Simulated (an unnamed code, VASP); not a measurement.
**ZrTiN in VASP and in the unnamed code**

```
Zr Ti N
1.0
     3.29121    0.00000    0.00000
     0.00000    3.29121    0.00000
     0.00000    0.00000    6.96777
Zr Ti N
2 2 2
Direct
  0.00000 0.50000 0.65030
  0.50000 0.00000 0.34970
  0.00000 0.50000 0.08390
  0.50000 0.00000 0.91610
  0.00000 0.50000 0.33000
  0.50000 0.00000 0.67000
```

Change from the starting cell: species swapped into the CaGaN type (P4/nmm, No. 129).

Alike in both runs: task single point; functional PBE; k mesh 6 × 6 × 4; occupations gaussian, width 0.1 eV; collinear spin.

```csv
,VASP,unnamed code
version,VASP 6.6.1,unnamed code
potentials or method,"VASP PAW PBE potentials, release 64 (Zr_sv, Ti_sv, N)","scalar-relativistic, plane waves, PAW"
plane-wave cutoff (eV),520,420
valence electrons in the cell,58,58
```

```tsv
	VASP	unnamed code	unnamed code less VASP
gap on the k mesh at the Fermi level (eV)	none	none	-
rms of the force components (eV/Å)	2.429	2.405	-0.0246
net moment per atom (μB)	0.00	0.00	-0.003
```

Atom by atom the forces differ by 0.028 eV/Å (rms over components). A gap of «none» marks a metal or a gap that the smearing closes. The unnamed code warned: «seeded_moment_not_kept».

Caveats: forces of over 1 eV/Å show positions far from the minimum, so gaps and moduli don't describe the material at rest.

How long it took:

- unnamed code: 45 s of wall time on 1 thread of an Intel Xeon at 2.5 GHz (Skylake/Cascade Lake), started by `dft run input.yaml --threads 1 --pin off --max-ram 2560MiB --backend cpu --events-out ev --progress --plain --runs-dir out`.

Each run was timed once on a host shared with other jobs, which can slow it. A time includes anything else that the run computed. The unnamed code was a development build. These times show the scale of the cost.
